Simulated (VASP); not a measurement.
Bulk C (diamond), strained as in a (110) film but with no vacuum or surfaces: uniaxial in-plane strain along [001], the other in-plane axis held fixed, normal axis and ions relaxed with LDA. Gaps from mBJ in VASP (PAW), over mesh and path in the film cell's folded zone.

| strain (%) | gap (eV) |
|---|---|
| -1 | 4.720 |
| +1 | 4.827 |

Q: Take the line through the two rows and predict the gap at +2 %.

A: The slope is 0.054 eV per cent, which gives 4.774 + (0.054)(+2) = 4.88 eV. The run gave 4.67 eV, -0.21 eV from the line, so the dependence isn't linear over this range; another valley or band may have taken over.

The compound is C in the diamond structure.
